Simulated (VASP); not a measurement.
Fe (bcc) is relaxed at rising pressure, each step from the one before. Symmetry mostly holds the structure type, and other phases were not tried. The mesh follows the cell and changes between 20 and 30 GPa. The volume also falls unusually fast there, which shouldn't be put down to the mesh alone: in a ferromagnet, a change of the moment can soften the crystal too. At 30 GPa the moment is 2.25 μB per atom.

```xyz
1
Lattice="-1.4304 1.4304 1.4304 1.4304 -1.4304 1.4304 1.4304 1.4304 -1.4304" Properties=species:S:1:pos:R:3 pbc="T T T"
Fe     0.0000     0.0000     0.0000
```
Starting moments (μB, in the order of the record's atoms Fe): 2.7.

All values below come from r2SCAN meta-GGA, VASP's PBE PAW potentials (set 64) (plane waves; VASP 6.6.1). Settings: 500 eV cut-off, 18×18×18 Γ-centred mesh, first-order Methfessel-Paxton smearing of 0.10 eV, potentials Fe.

| P (GPa) | V (Å³/atom) | H − H(0) (eV/atom) | space group | gap on the mesh (eV) | k-mesh |
|---|---|---|---|---|---|
| 0 | 11.71 | 0.000 | Im-3m | 0.00 | 18×18×18 |
| 5 | 11.45 | 0.361 | Im-3m | 0.00 | 18×18×18 |
| 10 | 11.19 | 0.715 | Im-3m | 0.00 | 18×18×18 |
| 20 | 10.74 | 1.398 | Im-3m | 0.00 | 18×18×18 |
| 30 | 10.11 | 2.051 | Im-3m | 0.00 | 19×19×19 |
| 45 | 9.69 | 2.976 | Im-3m | 0.00 | 19×19×19 |

Pressures at which the relaxation failed are left out.

The compound is Fe in the bcc structure. The spin order is the one that the start imposed; others were not tried in this run.
